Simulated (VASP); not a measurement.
Here is the system:

```
Mn
1.0
    0.00000     1.75175     1.75175
    1.75175     0.00000     1.75175
    1.75175     1.75175     0.00000
Mn
1
Direct
  0.00000   0.00000   0.00000
```
Starting moments (μB, in the order of the record's atoms Mn): 1.0.

Calculation: r2SCAN meta-GGA, VASP's PBE PAW potentials (set 64) (plane waves; VASP). Run with 400 eV cut-off, 20×20×20 Γ-centred mesh, tetrahedra with Blöchl corrections, potentials Mn_pv.

The moments were started parallel, and other spin orders were not tried in this run.

Problem. Tabulate the total density of states (states/eV per cell) against energy (eV; zero at the valence-band maximum or, without a gap, the Fermi level).

Solution. 
```
E (eV) | DOS (states/eV)
    -9.98 |  0.00
    -9.38 |  0.00
    -8.90 |  0.00
    -8.30 | # 0.04
    -7.70 | # 0.06
    -7.22 | # 0.08
    -6.62 | ## 0.11
    -6.02 | ## 0.14
    -5.54 | ### 0.19
    -4.94 | ######## 0.51
    -4.34 | ############# 0.81
    -3.86 | ################# 1.09
    -3.26 | ##################### 1.31
    -2.66 | ################# 1.10
    -2.18 | #################### 1.29
    -1.58 | ############################## 1.90
    -0.98 | ############################ 1.76
    -0.50 | ############################ 1.76
     0.10 | #################### 1.27
     0.70 | ################ 1.00
     1.18 | ######################## 1.55
     1.78 | ##################### 1.32
     2.38 | ####################### 1.44
     2.86 | ########### 0.71
     3.46 | ##### 0.33
```
Within 2 eV below the Fermi level the largest weight inside VASP's projection spheres is Mn d.

The structure comes from a measured Mn entry (Fm-3m) of the Crystallography Open Database, whose conditions weren't checked. It was relaxed first.
